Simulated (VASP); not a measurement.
# TeRh (Fm-3m) in VASP: single point with PBEsol

Aim: the single point of TeRh with PBEsol.

Everything below comes from runs of VASP 6.6.1. Logs are shortened: lines on timing, memory, paths and dates and some standing lists are left out, and cuts for length are marked.

## (1) The cell of the first run

The structure is cubic, space group Fm-3m (No. 225). The conventional cell has a = 5.393 Å, b = 5.393 Å, c = 5.393 Å, α = 90.00°, β = 90.00°, γ = 90.00°. Within 3.6 Å of Rh (site symmetry m-3m) lie 6 Te at 2.70 Å. Te (site symmetry m-3m) has 6 Rh at 2.70 Å within 3.6 Å.

## (2) Single point, PBEsol

Contents of POSCAR:

```
TeRh
1.0
    0.0000000000      2.6964610201      2.6964610201
    2.6964610201      0.0000000000      2.6964610201
    2.6964610201      2.6964610201      0.0000000000
Rh Te
1 1
Direct
    0.5000000000      0.5000000000      0.5000000000
    0.0000000000      0.0000000000      0.0000000000
```

Contents of INCAR.step1:

```
ALGO = Normal ; EDIFF = 1E-6
ENCUT = 520 ; GGA = PS
ISIF = 2 ; ISMEAR = 0
LASPH = T ; LCHARG = T
LMAXMIX = 4 ; LREAL = F
LWAVE = F ; NBANDS = 18
NELM = 80 ; PREC = Accurate
SIGMA = 0.05
```

Contents of KPOINTS.step1:

```
k-points
0
Gamma
  10 10 10
```

Contents of INCAR.step2:

```
ALGO = Normal ; EDIFF = 1E-6
ENCUT = 520 ; GGA = PS
ICHARG = 11 ; ISIF = 2
ISMEAR = -5 ; LASPH = T
LCHARG = F ; LMAXMIX = 4
LORBIT = 11 ; LREAL = F
LWAVE = F ; NBANDS = 18
NEDOS = 2001 ; NELM = 80
PREC = Accurate ; SIGMA = 0.05
```

Contents of KPOINTS.step2:

```
k-points
0
Gamma
  15 15 15
```

Potentials or basis: VASP PAW PBE potentials, release 64 (Rh_pv, Te).

Launch:

```console
> cat potpaw_PBE.64/Rh_pv/POTCAR potpaw_PBE.64/Te/POTCAR > POTCAR
> cp INCAR.step1 INCAR
> cp KPOINTS.step1 KPOINTS
> mpirun -np 1 vasp_std > vasp.out
> cp INCAR.step2 INCAR
> cp KPOINTS.step2 KPOINTS
> mpirun -np 1 vasp_std > vasp.out
```

OUTCAR:

```text
EDIFF = 1E-6
   ENCUT = 520
   GGA = PS
   ICHARG = 11
   ISIF = 2
   ISMEAR = -5
   LASPH = T
   LORBIT = 11
   LREAL = F
   NELM = 80
   PREC = Accurate

 ion  position               nearest neighbor table
   1  0.500  0.500  0.500-   2 2.70   2 2.70   2 2.70   2 2.70   2 2.70   2 2.70
   2  0.000  0.000  0.000-   1 2.70   1 2.70   1 2.70   1 2.70   1 2.70   1 2.70

  LATTYP: Found a face centered cubic cell.
 ALAT       =     5.3929220402

  Lattice vectors:

 A1 = (   0.0000000000,   2.6964610201,   2.6964610201)
 A2 = (   2.6964610201,   0.0000000000,   2.6964610201)
 A3 = (   2.6964610201,   2.6964610201,   0.0000000000)

Analysis of symmetry for initial positions (statically):
=====================================================================
 Subroutine PRICEL returns:
 Original cell was already a primitive cell.

 Routine SETGRP: Setting up the symmetry group for a
 face centered cubic supercell.

 Subroutine GETGRP returns: Found 48 space group operations
 (whereof 48 operations were pure point group operations)
 out of a pool of 48 trial point group operations.

The static configuration has the point symmetry O_h .

Analysis of symmetry for dynamics (positions and initial velocities):
=====================================================================
 Subroutine PRICEL returns:
 Original cell was already a primitive cell.

 Routine SETGRP: Setting up the symmetry group for a
 face centered cubic supercell.

 Subroutine GETGRP returns: Found 48 space group operations
 (whereof 48 operations were pure point group operations)
 out of a pool of 48 trial point group operations.

The dynamic configuration has the point symmetry O_h .

 Subroutine INISYM returns: Found 48 space group operations
 (whereof 48 operations are pure point group operations),
 and found     1 'primitive' translations

----------------------------------------------------------------------------------------

                                     Primitive cell

  volume of cell :      39.2114

  direct lattice vectors                    reciprocal lattice vectors
     0.000000000  2.696461020  2.696461020    -0.185428232  0.185428232  0.185428232
     2.696461020  0.000000000  2.696461020     0.185428232 -0.185428232  0.185428232
     2.696461020  2.696461020  0.000000000     0.185428232  0.185428232 -0.185428232

  length of vectors
     3.813371745  3.813371745  3.813371745     0.321171119  0.321171119  0.321171119

  position of ions in fractional coordinates (direct lattice)
     0.500000000  0.500000000  0.500000000
     0.000000000  0.000000000  0.000000000

  ion indices of the primitive-cell ions
   primitive index   ion index
                 1           1
                 2           2

----------------------------------------------------------------------------------------

 KPOINTS: k-points

Automatic generation of k-mesh.
 Grid dimensions read from file:
 generate k-points for:   15   15   15

 Generating k-lattice:

  Cartesian coordinates                     Fractional coordinates (reciprocal lattice)
    -0.012361882  0.012361882  0.012361882     0.066666667  0.000000000  0.000000000
     0.012361882 -0.012361882  0.012361882     0.000000000  0.066666667  0.000000000
     0.012361882  0.012361882 -0.012361882     0.000000000  0.000000000  0.066666667

  Length of vectors
     0.021411408  0.021411408  0.021411408

  Shift w.r.t. Gamma in fractional coordinates (k-lattice)
     0.000000000  0.000000000  0.000000000

 TETIRR: Found    484 inequivalent tetrahedra from    20250

 Subroutine IBZKPT returns following result:
 ===========================================

 Found    120 irreducible k-points:

 Following reciprocal coordinates:
            Coordinates               Weight
  0.000000  0.000000  0.000000      1.000000
  0.066667  0.000000  0.000000      8.000000
  0.133333  0.000000  0.000000      8.000000
  0.200000  0.000000  0.000000      8.000000
  0.266667  0.000000  0.000000      8.000000
  0.333333  0.000000  0.000000      8.000000
[... 16 lines left out ...]
  0.133333  0.133333  0.000000      6.000000
  0.200000  0.133333  0.000000     24.000000
 [... further k-points ...]
   k-points           NKPTS =    120   k-points in BZ     NKDIM =    120   number of bands    NBANDS=     18
   number of dos      NEDOS =   2001   number of ions     NIONS =      2
   total plane-waves  NPLWV =  21952
   dimension x,y,z NGX =    28 NGY =   28 NGZ =   28
   dimension x,y,z NGXF=    56 NGYF=   56 NGZF=   56
   ions per type =               1   1
   NGX,Y,Z   is equivalent  to a cutoff of  12.21, 12.21, 12.21 a.u.
   NGXF,Y,Z  is equivalent  to a cutoff of  24.41, 24.41, 24.41 a.u.
 SYSTEM =  unknown system
   PREC   = accura    normal or accurate (medium, high low for compatibility)
   ISTART =      0    job   : 0-new  1-cont  2-samecut
   ICHARG =     11    charge: 1-file 2-atom 10-const
   ISPIN  =      1    spin polarized calculation?
   LNONCOLLINEAR =      F non collinear calculations
   LSORBIT =      F    spin-orbit coupling
   LASPH  =      T    aspherical Exc in radial PAW
   ENCUT  =  520.0 eV  38.22 Ry    6.18 a.u.   7.09  7.09  7.09*2*pi/ulx,y,z
   NELM   =     80;   NELMIN=  2; NELMDL=  0     # of ELM steps
   EDIFF  = 0.1E-05   stopping-criterion for ELM
   LREAL  =      F    real-space projection
   EDIFFG = 0.1E-04   stopping-criterion for IOM
   NSW    =      0    number of steps for IOM
   IBRION =     -1    ionic relax: 0-MD 1-quasi-New 2-CG
   NFREE  =      0    steps in history (QN), initial steepest desc. (CG)
   ISIF   =      2    stress and relaxation
   ISYM   =      2    0-nonsym 1-usesym 2-fastsym
   POTIM  = 0.5000    time-step for ionic-motion
   TEBEG  =    0.0;   TEEND  =   0.0 temperature during run
   PSTRESS=    0.0 pullay stress
   NELECT =      21.0000    total number of electrons
   NUPDOWN=      -1.0000    fix difference up-down
   EMIN   =  10.00;   EMAX   =-10.00  energy-range for DOS
   EFERMI =   0.00;   METHOD = LEGACY
   ISMEAR =    -5;   SIGMA  =   0.05  broadening in eV -4-tet -1-fermi 0-gaus
   EFERMI_NEDOS =   21; number of points for ismear=-14 and -15
   IALGO  =     38    algorithm
   IMIX   =      4    mixing-type and parameters
     AMIX     =   0.40;   BMIX     =  1.00
     AMIX_MAG =   1.60;   BMIX_MAG =  1.00
  volume/ion in A,a.u.               =      19.61       132.31
  Fermi-wavevector in a.u.,A,eV,Ry     =   1.329466  2.512326 24.048010  1.767479
  Thomas-Fermi vector in A             =   2.458626
   LORBIT       =     11    0 simple, 1 ext, 2 COOP (PROOUT), +10 PAW based schemes
   GGA     = PS    functional components
   LHFCALC =     F    Hartree Fock is set to
   AEXX    =    0.0000 exact exchange contribution
   IVDW    =     0    specifies the selected vdW correction
   LEPSILON=     F    determine dielectric tensor
   LRPA    =     F    only Hartree local field effects (RPA)
 non-spin polarized calculation
 Fermi weights with tetrahedron method with Bloechl corrections
  energy-cutoff  :      520.00
  volume of cell :       39.21
 maximum number of plane-waves:      1073

 number of electron      20.9999997 magnetization

 Free energy of the ion-electron system (eV)
  ---------------------------------------------------
  ext. energy  EPLUGINS =         0.00000000
  ---------------------------------------------------
  free energy    TOTEN  =       -11.80098821 eV

  energy without entropy =      -11.80098821  energy(sigma->0) =      -11.80098821

 E-fermi :  10.0336     XC(G=0): -11.8447

 val. band max:       10.0555521973   @ k =  -0.4000   0.3333   0.0667
 cond. band min:       9.9641975189   @ k =  -0.0667   0.0667   0.0000
 fundamental gap:     -0.0913546784
 Fermi energy:        10.0335897597

 k-point     1 :       0.0000    0.0000    0.0000
  band No.  band energies     occupation
      1     -35.7708      2.00000
      2     -35.7708      2.00000
      3     -35.7708      2.00000
      4      -3.7562      2.00000
      5       7.6022      2.00000
      6       7.6022      2.00000
[... 10 lines left out ...]
     17      20.1959      0.00000
     18      21.7242      0.00000

 k-point     2 :       0.0667    0.0000    0.0000
  band No.  band energies     occupation
      1     -35.7715      2.00000
      2     -35.7708      2.00000
      3     -35.7708      2.00000
      4      -3.6967      2.00000
      5       7.4170      2.00000
      6       7.4170      2.00000
[... 10 lines left out ...]
     17      20.0652      0.00000
     18      21.4770      0.00000

 k-point     3 :       0.1333    0.0000    0.0000
  band No.  band energies     occupation
      1     -35.7736      2.00000
      2     -35.7709      2.00000
      3     -35.7709      2.00000
      4      -3.5212      2.00000
      5       6.9631      2.00000
      6       6.9794      2.00000
[... 10 lines left out ...]
     17      20.0074      0.00000
     18      21.2534      0.00000

 k-point     4 :       0.2000    0.0000    0.0000
  band No.  band energies     occupation
      1     -35.7766      2.00000
      2     -35.7709      2.00000
      3     -35.7709      2.00000
      4      -3.2393      2.00000
      5       6.1420      2.00000
      6       6.5127      2.00000
[... 375 lines left out ...]
      4      -3.5990      2.00000
      5       7.0644      2.00000
      6       7.1134      2.00000
[... 10 lines left out ...]
     17      20.2804      0.00000
     18      20.4346      0.00000

 k-point    23 :       0.1333    0.1333    0.0000
  band No.  band energies     occupation
      1     -35.7727      2.00000
      2     -35.7718      2.00000
      3     -35.7718      2.00000
      4      -3.4507      2.00000
      5       6.2693      2.00000
      6       7.3806      2.00000
[... 10 lines left out ...]
     17      19.5214      0.00000
     18      21.3835      0.00000

 k-point    24 :       0.2000    0.1333    0.0000
  band No.  band energies     occupation
      1     -35.7748      2.00000
      2     -35.7722      2.00000
      3     -35.7718      2.00000
      4      -3.2528      2.00000
      5       5.7831      2.00000
      6       7.0092      2.00000
[... 10 lines left out ...]
     17      19.8392      0.00000
     18      21.7910      0.00000

 [... further k-points ...]

------------------------ aborting loop because EDIFF is reached ----------------------------------------

  FORCE on cell =-STRESS in cart. coord.  units (eV):
  Direction    XX          YY          ZZ          XY          YZ          ZX
  --------------------------------------------------------------------------------------
  -------------------------------------------------------------------------------------
  Total       -0.3446049     -0.3446049     -0.3446049     -0.0000000     -0.0000000      0.0000000
  in kB      -14.0805481    -14.0805481    -14.0805481     -0.0000000     -0.0000000      0.0000000
  external PRESSURE =     -14.0805481 kB  Pullay stress =       0.0000000 kB

 VOLUME and BASIS-vectors are now :
 -----------------------------------------------------------------------------
  energy-cutoff  :      520.00
  volume of cell :       39.21
      direct lattice vectors                 reciprocal lattice vectors
     0.000000000  2.696461020  2.696461020    -0.185428232  0.185428232  0.185428232
     2.696461020  0.000000000  2.696461020     0.185428232 -0.185428232  0.185428232
     2.696461020  2.696461020  0.000000000     0.185428232  0.185428232 -0.185428232

 POSITION                                       TOTAL-FORCE (eV/Angst)
 -----------------------------------------------------------------------------------
      2.69646      2.69646      2.69646         0.000000      0.000000      0.000000
      0.00000      0.00000      0.00000        -0.000000     -0.000000     -0.000000
 -----------------------------------------------------------------------------------
    total drift:                                0.000000      0.000000      0.000000

  FREE ENERGIE OF THE ION-ELECTRON SYSTEM (eV)
  ---------------------------------------------------
  free  energy   TOTEN  =       -11.8009882059 eV

  energy  without entropy=      -11.8009882059  energy(sigma->0) =      -11.80098821

 total charge

# of ion       s       p       d       tot
------------------------------------------
    1        0.350   6.179   7.363  13.893
    2        1.359   1.886   0.113   3.358
--------------------------------------------------
tot          1.709   8.065   7.476  17.251
```

It took 28 s on 1 thread of Intel Xeon 6975P-C (Granite Rapids), shared host; peak memory 0.21 GiB.

What came out:

- Valence electrons inside the program's atomic spheres: Rh 13.89; Te 3.36

Caveat: the PAW data sets were made with another functional, which shifts forces and pressure a little; spin-orbit coupling is left out, which moves the levels of the heavy elements; tetrahedron occupations give inexact forces and stress in metals.
